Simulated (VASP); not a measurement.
Given:

```
CaCd2As2
1.0
    4.45075     0.00000     0.00000
   -2.22538     3.85446     0.00000
    0.00000     0.00000     7.20540
Ca Cd As
1 2 2
Direct
  0.00000   0.00000   0.00000
  0.33333   0.66667   0.63386
  0.66667   0.33333   0.36614
  0.33333   0.66667   0.23397
  0.66667   0.33333   0.76603
```

The numbers are results of PBE GGA, VASP's PBE PAW potentials (set 64) (plane waves; VASP 6.6.1), not measurements. Settings: 400 eV cut-off, Gaussian smearing of 0.050 eV, potentials Ca_sv Cd As.

**Question.** What does the run give for the band gap (along the path) with the smallest direct gap where there is one?

**Answer.** 
| Quantity | Value |
|---|---|
| band gap (along the path) | 0.21 eV |
| smallest direct gap (along the path) | 0.21 eV |

Only differences to runs with the same potentials and settings are physical.

The structure comes from a computed database's CaCd2As2 entry (P-3m1); how it stands against other phases isn't given here. It was relaxed first.
